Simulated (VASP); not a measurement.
# 1T-SnS2 monolayer and its bilayer, part 7 of 8

What are the lattice, gap and band positions of 1T-SnS2 monolayer, and what does a second sheet change?

VASP 6.6.1, plane waves and PAW; the level of theory is named at each step.

So far. Step 12 (A rigid stacking): Energy at zero smearing: -83.33822 eV.

### 13. Relaxing the bilayer

Level of this step: r2SCAN with rVV10; plane waves and PAW (Sn, S) (VASP).

The lowest stacking relaxes at the monolayer's lattice.

Contents of INCAR:

```
SYSTEM = SnS2
PREC = Normal
ENCUT = 350
EDIFF = 1E-07
NELM = 120
ISMEAR = 0
SIGMA = 0.03
LREAL = .FALSE.
ALGO = Normal
METAGGA = R2SCAN
LUSE_VDW = .TRUE.
IVDW_NL = 2
BPARAM = 11.95
CPARAM = 0.0093
LASPH = .TRUE.
NBANDS = 22
LORBIT = 11
LWAVE = .FALSE.
LCHARG = .FALSE.
KPAR = 4
IBRION = 2
NSW = 70
ISIF = 2
EDIFFG = -0.004
POTIM = 0.8
MAXMIX = 40
IDIPOL = 3
LDIPOL = .TRUE.
DIPOL = 0.5 0.5 0.5
```

Contents of POSCAR:

```
SnS2
1.0
    3.6508652752      0.0000000000      0.0000000000
   -1.8254326376      3.1617420741      0.0000000000
    0.0000000000      0.0000000000     25.9669818592
Sn S
2 4
Direct
    0.0000000000      0.0000000000      0.3838237900
    0.0000000000      0.0000000000      0.6161762100
    0.3333333300      0.6666666700      0.3273387700
    0.6666666700      0.3333333300      0.4403088100
    0.3333333300      0.6666666700      0.5596911900
    0.6666666700      0.3333333300      0.6726612300
```

Contents of KPOINTS:

```
Automatic mesh
0
Gamma
9 9 1
0 0 0
```

The projector-augmented-wave data sets are Sn and S (PBE family, release 64).

Started as:

```console
$ mpirun -np 4 vasp_std
```

The program printed:

```text
[... set-up lines as in an earlier step ...]
 entering main loop
       N       E                     dE             d eps       ncg     rms          rms(c)
Total rVV10 correction in eV:      1.1289596    49.4425892
Total rVV10 correction in eV:      1.1289596    49.4425892
Total rVV10 correction in eV:      1.1289596    49.4425892
Total rVV10 correction in eV:      1.1289596    49.4425892
[... 5 cycles as in an earlier step ...]
Total rVV10 correction in eV:      1.1512841    49.4431171
Total rVV10 correction in eV:      1.1512841    49.4431171
Total rVV10 correction in eV:      1.1512841    49.4431171
Total rVV10 correction in eV:      1.1512841    49.4431171
[... 1 cycle as in an earlier step ...]
Total rVV10 correction in eV:      1.1786217    49.4426793
Total rVV10 correction in eV:      1.1786217    49.4426793
Total rVV10 correction in eV:      1.1786217    49.4426793
Total rVV10 correction in eV:      1.1786217    49.4426793
[... 1 cycle as in an earlier step ...]
Total rVV10 correction in eV:      1.1741404    49.4427220
Total rVV10 correction in eV:      1.1741404    49.4427220
Total rVV10 correction in eV:      1.1741404    49.4427220
Total rVV10 correction in eV:      1.1741404    49.4427220
[... 1 cycle as in an earlier step ...]
Total rVV10 correction in eV:      1.1769525    49.4426112
Total rVV10 correction in eV:      1.1769525    49.4426112
Total rVV10 correction in eV:      1.1769525    49.4426112
Total rVV10 correction in eV:      1.1769525    49.4426112
[... 1 cycle as in an earlier step ...]
Total rVV10 correction in eV:      1.1779986    49.4426012
Total rVV10 correction in eV:      1.1779986    49.4426012
Total rVV10 correction in eV:      1.1779986    49.4426012
Total rVV10 correction in eV:      1.1779986    49.4426012
[... 1 cycle as in an earlier step ...]
Total rVV10 correction in eV:      1.1787954    49.4425977
Total rVV10 correction in eV:      1.1787954    49.4425977
Total rVV10 correction in eV:      1.1787954    49.4425977
Total rVV10 correction in eV:      1.1787954    49.4425977
[... 1 cycle as in an earlier step ...]
Total rVV10 correction in eV:      1.1789909    49.4425983
Total rVV10 correction in eV:      1.1789909    49.4425983
Total rVV10 correction in eV:      1.1789909    49.4425983
Total rVV10 correction in eV:      1.1789909    49.4425983
DAV:  12    -0.833385790083E+02   -0.25095E-04   -0.35861E-05   660   0.409E-02    0.235E-02
Total rVV10 correction in eV:      1.1791375    49.4426009
Total rVV10 correction in eV:      1.1791375    49.4426009
Total rVV10 correction in eV:      1.1791375    49.4426009
Total rVV10 correction in eV:      1.1791375    49.4426009
DAV:  13    -0.833386472384E+02   -0.68230E-04   -0.21428E-05   666   0.255E-02    0.107E-02
Total rVV10 correction in eV:      1.1792026    49.4426031
Total rVV10 correction in eV:      1.1792026    49.4426031
Total rVV10 correction in eV:      1.1792026    49.4426031
Total rVV10 correction in eV:      1.1792026    49.4426031
DAV:  14    -0.833386724665E+02   -0.25228E-04   -0.30278E-06   660   0.122E-02    0.676E-03
Total rVV10 correction in eV:      1.1792162    49.4426044
Total rVV10 correction in eV:      1.1792162    49.4426044
Total rVV10 correction in eV:      1.1792162    49.4426044
Total rVV10 correction in eV:      1.1792162    49.4426044
DAV:  15    -0.833386828043E+02   -0.10338E-04   -0.40057E-07   588   0.503E-03    0.628E-03
Total rVV10 correction in eV:      1.1792406    49.4426092
Total rVV10 correction in eV:      1.1792406    49.4426092
Total rVV10 correction in eV:      1.1792406    49.4426092
Total rVV10 correction in eV:      1.1792406    49.4426092
DAV:  16    -0.833387217242E+02   -0.38920E-04   -0.25849E-06   654   0.105E-02    0.220E-03
Total rVV10 correction in eV:      1.1792466    49.4426189
Total rVV10 correction in eV:      1.1792466    49.4426189
Total rVV10 correction in eV:      1.1792466    49.4426189
Total rVV10 correction in eV:      1.1792466    49.4426189
DAV:  17    -0.833387569728E+02   -0.35249E-04   -0.35004E-06   648   0.109E-02    0.303E-03
Total rVV10 correction in eV:      1.1792423    49.4426276
Total rVV10 correction in eV:      1.1792423    49.4426276
Total rVV10 correction in eV:      1.1792423    49.4426276
Total rVV10 correction in eV:      1.1792423    49.4426276
DAV:  18    -0.833387677727E+02   -0.10800E-04   -0.96689E-07   652   0.636E-03    0.145E-03
Total rVV10 correction in eV:      1.1792346    49.4426422
Total rVV10 correction in eV:      1.1792346    49.4426422
Total rVV10 correction in eV:      1.1792346    49.4426422
Total rVV10 correction in eV:      1.1792346    49.4426422
DAV:  19    -0.833387673476E+02    0.42507E-06   -0.81888E-07   600   0.633E-03    0.679E-04
Total rVV10 correction in eV:      1.1792337    49.4426448
Total rVV10 correction in eV:      1.1792337    49.4426448
Total rVV10 correction in eV:      1.1792337    49.4426448
Total rVV10 correction in eV:      1.1792337    49.4426448
DAV:  20    -0.833387690187E+02   -0.16711E-05   -0.19974E-07   554   0.423E-03    0.434E-04
Total rVV10 correction in eV:      1.1792297    49.4426500
Total rVV10 correction in eV:      1.1792297    49.4426500
Total rVV10 correction in eV:      1.1792297    49.4426500
Total rVV10 correction in eV:      1.1792297    49.4426500
DAV:  21    -0.833387690684E+02   -0.49678E-07   -0.17643E-07   542   0.366E-03
Total rVV10 correction in eV:      1.1792253    49.4426546
Total rVV10 correction in eV:      1.1792253    49.4426546
Total rVV10 correction in eV:      1.1792253    49.4426546
Total rVV10 correction in eV:      1.1792253    49.4426546
Total rVV10 correction in eV:      1.1792268    49.4426524
Total rVV10 correction in eV:      1.1792268    49.4426524
Total rVV10 correction in eV:      1.1792268    49.4426524
Total rVV10 correction in eV:      1.1792268    49.4426524
   1 F= -.83338769E+02 E0= -.83338769E+02  d E =-.833388E+02
 curvature:   0.00 expect dE= 0.000E+00 dE for cont linesearch  0.000E+00
 trial: gam= 0.00000 g(F)=  0.453E-04 g(S)=  0.000E+00 ort = 0.000E+00 (trialstep = 0.100E+01)
 search vector abs. value=  0.453E-04
 bond charge predicted
       N       E                     dE             d eps       ncg     rms          rms(c)
Total rVV10 correction in eV:      1.1791196    49.4426525
Total rVV10 correction in eV:      1.1791196    49.4426525
Total rVV10 correction in eV:      1.1791196    49.4426525
Total rVV10 correction in eV:      1.1791196    49.4426525
DAV:   1    -0.833387687634E+02    0.25527E-06   -0.37854E-03   576   0.295E-01    0.318E-02
Total rVV10 correction in eV:      1.1791440    49.4426414
Total rVV10 correction in eV:      1.1791440    49.4426414
Total rVV10 correction in eV:      1.1791440    49.4426414
Total rVV10 correction in eV:      1.1791440    49.4426414
DAV:   2    -0.833387676106E+02    0.11529E-05   -0.17095E-04   654   0.776E-02    0.222E-02
Total rVV10 correction in eV:      1.1790898    49.4426515
Total rVV10 correction in eV:      1.1790898    49.4426515
Total rVV10 correction in eV:      1.1790898    49.4426515
Total rVV10 correction in eV:      1.1790898    49.4426515
DAV:   3    -0.833387866396E+02   -0.19029E-04   -0.14968E-05   624   0.239E-02    0.567E-03
Total rVV10 correction in eV:      1.1791208    49.4426441
Total rVV10 correction in eV:      1.1791208    49.4426441
Total rVV10 correction in eV:      1.1791208    49.4426441
Total rVV10 correction in eV:      1.1791208    49.4426441
DAV:   4    -0.833387892339E+02   -0.25943E-05   -0.21387E-06   624   0.114E-02    0.681E-03
Total rVV10 correction in eV:      1.1791055    49.4426565
Total rVV10 correction in eV:      1.1791055    49.4426565
Total rVV10 correction in eV:      1.1791055    49.4426565
Total rVV10 correction in eV:      1.1791055    49.4426565
DAV:   5    -0.833387883267E+02    0.90716E-06   -0.10992E-06   624   0.778E-03    0.288E-03
Total rVV10 correction in eV:      1.1791098    49.4426534
Total rVV10 correction in eV:      1.1791098    49.4426534
Total rVV10 correction in eV:      1.1791098    49.4426534
Total rVV10 correction in eV:      1.1791098    49.4426534
DAV:   6    -0.833387856442E+02    0.26825E-05   -0.29468E-07   508   0.546E-03    0.106E-03
Total rVV10 correction in eV:      1.1791076    49.4426527
Total rVV10 correction in eV:      1.1791076    49.4426527
Total rVV10 correction in eV:      1.1791076    49.4426527
Total rVV10 correction in eV:      1.1791076    49.4426527
DAV:   7    -0.833387867937E+02   -0.11495E-05   -0.83563E-08   450   0.232E-03    0.869E-04
Total rVV10 correction in eV:      1.1791057    49.4426538
Total rVV10 correction in eV:      1.1791057    49.4426538
Total rVV10 correction in eV:      1.1791057    49.4426538
Total rVV10 correction in eV:      1.1791057    49.4426538
DAV:   8    -0.833387868805E+02   -0.86842E-07   -0.98582E-08   474   0.293E-03
Total rVV10 correction in eV:      1.1791070    49.4426552
Total rVV10 correction in eV:      1.1791070    49.4426552
Total rVV10 correction in eV:      1.1791070    49.4426552
Total rVV10 correction in eV:      1.1791070    49.4426552
Total rVV10 correction in eV:      1.1791053    49.4426552
Total rVV10 correction in eV:      1.1791053    49.4426552
Total rVV10 correction in eV:      1.1791053    49.4426552
Total rVV10 correction in eV:      1.1791053    49.4426552
   2 F= -.83338787E+02 E0= -.83338787E+02  d E =-.178121E-04
[...]
3 F= -.83338787E+02 E0= -.83338787E+02  d E =-.174323E-04
[...]
4 F= -.83338794E+02 E0= -.83338794E+02  d E =-.715096E-05
[...]
5 F= -.83338794E+02 E0= -.83338794E+02  d E =-.721504E-05
[...]
6 F= -.83338809E+02 E0= -.83338809E+02  d E =-.153903E-04
[...]
7 F= -.83338844E+02 E0= -.83338844E+02  d E =-.506942E-04
 curvature:  -5.51 expect dE=-0.421E-04 dE for cont linesearch -0.280E-04
 ZBRENT: increasing intervall
 opt :   9.7641  next Energy=   -83.338903 (dE=-0.109E-03)
 bond charge predicted
       N       E                     dE             d eps       ncg     rms          rms(c)
Total rVV10 correction in eV:      1.1782406    49.4426523
Total rVV10 correction in eV:      1.1782406    49.4426523
Total rVV10 correction in eV:      1.1782406    49.4426523
Total rVV10 correction in eV:      1.1782406    49.4426523
DAV:   1    -0.833385491034E+02    0.29525E-03   -0.47660E-02   528   0.106E+00    0.114E-01
Total rVV10 correction in eV:      1.1782757    49.4426586
Total rVV10 correction in eV:      1.1782757    49.4426586
Total rVV10 correction in eV:      1.1782757    49.4426586
Total rVV10 correction in eV:      1.1782757    49.4426586
DAV:   2    -0.833388910661E+02   -0.34196E-03   -0.26036E-03   610   0.286E-01    0.165E-02
Total rVV10 correction in eV:      1.1782802    49.4426531
Total rVV10 correction in eV:      1.1782802    49.4426531
Total rVV10 correction in eV:      1.1782802    49.4426531
Total rVV10 correction in eV:      1.1782802    49.4426531
DAV:   3    -0.833388999769E+02   -0.89107E-05   -0.68875E-05   650   0.481E-02    0.303E-03
Total rVV10 correction in eV:      1.1782799    49.4426507
Total rVV10 correction in eV:      1.1782799    49.4426507
Total rVV10 correction in eV:      1.1782799    49.4426507
Total rVV10 correction in eV:      1.1782799    49.4426507
DAV:   4    -0.833388878396E+02    0.12137E-04   -0.17823E-06   670   0.950E-03    0.296E-03
Total rVV10 correction in eV:      1.1782803    49.4426502
Total rVV10 correction in eV:      1.1782803    49.4426502
Total rVV10 correction in eV:      1.1782803    49.4426502
Total rVV10 correction in eV:      1.1782803    49.4426502
DAV:   5    -0.833388857388E+02    0.21008E-05   -0.11843E-07   468   0.359E-03    0.848E-04
Total rVV10 correction in eV:      1.1782803    49.4426506
Total rVV10 correction in eV:      1.1782803    49.4426506
Total rVV10 correction in eV:      1.1782803    49.4426506
Total rVV10 correction in eV:      1.1782803    49.4426506
DAV:   6    -0.833388870354E+02   -0.12966E-05   -0.56134E-08   408   0.232E-03    0.866E-04
Total rVV10 correction in eV:      1.1782799    49.4426509
Total rVV10 correction in eV:      1.1782799    49.4426509
Total rVV10 correction in eV:      1.1782799    49.4426509
Total rVV10 correction in eV:      1.1782799    49.4426509
DAV:   7    -0.833388875371E+02   -0.50166E-06   -0.41905E-08   372   0.198E-03    0.716E-04
Total rVV10 correction in eV:      1.1782801    49.4426502
Total rVV10 correction in eV:      1.1782801    49.4426502
Total rVV10 correction in eV:      1.1782801    49.4426502
Total rVV10 correction in eV:      1.1782801    49.4426502
DAV:   8    -0.833388869772E+02    0.55992E-06   -0.22544E-08   366   0.141E-03    0.591E-04
Total rVV10 correction in eV:      1.1782802    49.4426500
Total rVV10 correction in eV:      1.1782802    49.4426500
Total rVV10 correction in eV:      1.1782802    49.4426500
Total rVV10 correction in eV:      1.1782802    49.4426500
DAV:   9    -0.833388872412E+02   -0.26400E-06   -0.17935E-08   372   0.129E-03    0.454E-04
Total rVV10 correction in eV:      1.1782802    49.4426500
Total rVV10 correction in eV:      1.1782802    49.4426500
Total rVV10 correction in eV:      1.1782802    49.4426500
Total rVV10 correction in eV:      1.1782802    49.4426500
DAV:  10    -0.833388873827E+02   -0.14158E-06   -0.11201E-08   408   0.922E-04    0.213E-04
Total rVV10 correction in eV:      1.1782802    49.4426500
Total rVV10 correction in eV:      1.1782802    49.4426500
Total rVV10 correction in eV:      1.1782802    49.4426500
Total rVV10 correction in eV:      1.1782802    49.4426500
DAV:  11    -0.833388875259E+02   -0.14315E-06   -0.92889E-09   360   0.886E-04    0.621E-05
Total rVV10 correction in eV:      1.1782802    49.4426501
Total rVV10 correction in eV:      1.1782802    49.4426501
Total rVV10 correction in eV:      1.1782802    49.4426501
Total rVV10 correction in eV:      1.1782802    49.4426501
DAV:  12    -0.833388875250E+02    0.87539E-09   -0.74849E-09   354   0.782E-04
Total rVV10 correction in eV:      1.1782801    49.4426499
Total rVV10 correction in eV:      1.1782801    49.4426499
Total rVV10 correction in eV:      1.1782801    49.4426499
Total rVV10 correction in eV:      1.1782801    49.4426499
Total rVV10 correction in eV:      1.1782801    49.4426501
Total rVV10 correction in eV:      1.1782801    49.4426501
Total rVV10 correction in eV:      1.1782801    49.4426501
Total rVV10 correction in eV:      1.1782801    49.4426501
   8 F= -.83338888E+02 E0= -.83338888E+02  d E =-.938093E-04
 curvature: -11.49 expect dE=-0.433E-04 dE for cont linesearch -0.323E-04
 trial: gam=-0.09447 g(F)=  0.377E-05 g(S)=  0.000E+00 ort = 0.829E-05 (trialstep = 0.273E+01)
 search vector abs. value=  0.242E-05
 reached required accuracy - stopping structural energy minimisation
```

Wall time 5 min (4 MPI ranks of Intel Xeon 6975P-C (Granite Rapids), shared host); peak memory 1.5 GiB; 20 min of CPU time.

Parts of OUTCAR (step 13):

```text
   NELECT =      32.0000    total number of electrons

 E-fermi :  -2.2966

 k-point     1 :       0.0000    0.0000    0.0000
  band No.  band energies     occupation
    ...
     12      -2.8620      2.00000
     13      -2.5823      2.00000
     14      -2.5823      2.00000
     15      -2.5312      2.00000
     16      -2.5312      2.00000
     17       0.3678      0.00000
     18       0.9065      0.00000
     19       1.9281      0.00000
     20       1.9636      0.00000
     21       3.4432      0.00000
    ...

  Total        0.0988212      0.0988212     -0.0854023      0.0000000     -0.0000000      0.0000000
  in kB        0.5282227      0.5282227     -0.4564954      0.0000000     -0.0000000      0.0000000
  external PRESSURE =       0.1999833 kB  Pullay stress =       0.0000000 kB

 POSITION                                       TOTAL-FORCE (eV/Angst)
 -----------------------------------------------------------------------------------
      0.00000      0.00000      9.97272        -0.000000      0.000000      0.003380
      3.65087      0.00000     15.99426         0.000000     -0.000000     -0.003380
     -0.00000      2.10783      8.50532         0.000000     -0.000000      0.003589
      1.82543      1.05391     11.44061        -0.000000      0.000000      0.000331
     -0.00000      2.10783     14.52637         0.000000     -0.000000     -0.000331
      1.82543      1.05391     17.46166        -0.000000      0.000000     -0.003589
 -----------------------------------------------------------------------------------
    total drift:                                0.000000      0.000000     -0.000000

  FREE ENERGIE OF THE ION-ELECTRON SYSTEM (eV)
  ---------------------------------------------------
  free  energy   TOTEN  =       -83.3388875250 eV

  energy  without entropy=      -83.3388875250  energy(sigma->0) =      -83.33888753

 vacuum level on the upper side and lower side of the slab         4.691         4.691

[... 10 parts as in an earlier step ...]

[... 9 further parts left out ...]
```

CONTCAR:

```
SnS2
   1.00000000000000
     3.6508652752000001    0.0000000000000000    0.0000000000000000
    -1.8254326376000001    3.1617420741000002    0.0000000000000000
     0.0000000000000000    0.0000000000000000   25.9669818592000006
  Sn              S
     2     4
Direct
     0.0000000000000000    0.0000000000000000    0.3840539344923456
     1.0000000000000000    0.0000000000000000    0.6159460655076545
     0.3333333300000021    0.6666666699999979    0.3275435302039629
     0.6666666699999979    0.3333333300000021    0.4405829959987331
     0.3333333300000021    0.6666666699999979    0.5594170040012671
     0.6666666699999979    0.3333333300000021    0.6724564697960371
```

Step by step:

| step | energy less that of the first step (eV) | largest force (eV/Å) |
| --- | --- | --- |
| 1 | 0.0000 | 0.0166 |
| 2 | 0.0000 | 0.0104 |
| 3 | 0.0000 | 0.0108 |
| 4 | 0.0000 | 0.0103 |
| 5 | 0.0000 | 0.0087 |
| 6 | 0.0000 | 0.0082 |
| 7 | -0.0001 | 0.0067 |
| 8 | -0.0001 | 0.0036 |

Final coordinates:

```xyz
6
Lattice="3.6509 0.0000 0.0000 -1.8254 3.1617 0.0000 0.0000 0.0000 25.9670" Properties=species:S:1:pos:R:3
Sn    0.0000    0.0000    9.9727
Sn    0.0000    0.0000   15.9943
S     0.0000    2.1078    8.5053
S     1.8254    1.0539   11.4406
S     0.0000    2.1078   14.5264
S     1.8254    1.0539   17.4617
```

Numbers from this step:

```yaml
electronic_steps: 81
free_energy_toten: -83.3389 eV
fermi_energy: -2.297 eV
dipole_moment: 0, 0, 0 e·Å
gap_on_the_k_mesh: 1.957 eV
least_direct_gap_on_the_k_mesh: 2.170 eV
```

The run ended after 8 ionic steps, 0.000 eV below its first step, once the forces on the free atoms met EDIFFG = -0.004.

[end of part 7 of 8]

[Lines on the potential files, build, host, timing and source positions are cut from VASP's logs without a mark.]

[Logs are printed without paths, hosts, clocks, repeated set-up lines and the standing remarks that a program may print on its own settings, such as how far it seeks lower states.]

[Hosts, paths, dates, database ids (printed as entryN), source tags and the programs' standing remarks are cut or masked in the printed files.]

[Runs that stopped without an error message from VASP are left out.]

[In band tables of VASP the shares of atoms and orbitals are scaled to a sum of 1 inside the atoms' spheres.]
